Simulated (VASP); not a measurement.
A 71-atom supercell of ZnO (wurtzite) holds Ga on the Zn site with a neighbouring O vacancy in charge state +0. It is relaxed twice, with the total moment held at 1 and at 3 μB. These are PBE GGA, VASP's PBE PAW potentials (set 64) (plane waves; VASP 6.6.1) values and carry that method's errors. Numerical set-up: PREC = Normal, LREAL = Auto, ISYM = 0, EDIFF = 1E-5, 400 eV cut-off, 1×1×1 Γ-centred mesh, Gaussian smearing of 0.050 eV, potentials Zn O Ga.

The supercell is sampled at Γ alone, which is coarse: total energies, pressure and levels can be off, energies of defects by several tenths of an eV.

Q: Which spin state lies lower, and by how much?

A: The state with 1 μB lies lower, by 2.56 eV.

The cell is a supercell with a defect, built from ZnO (wurtzite).
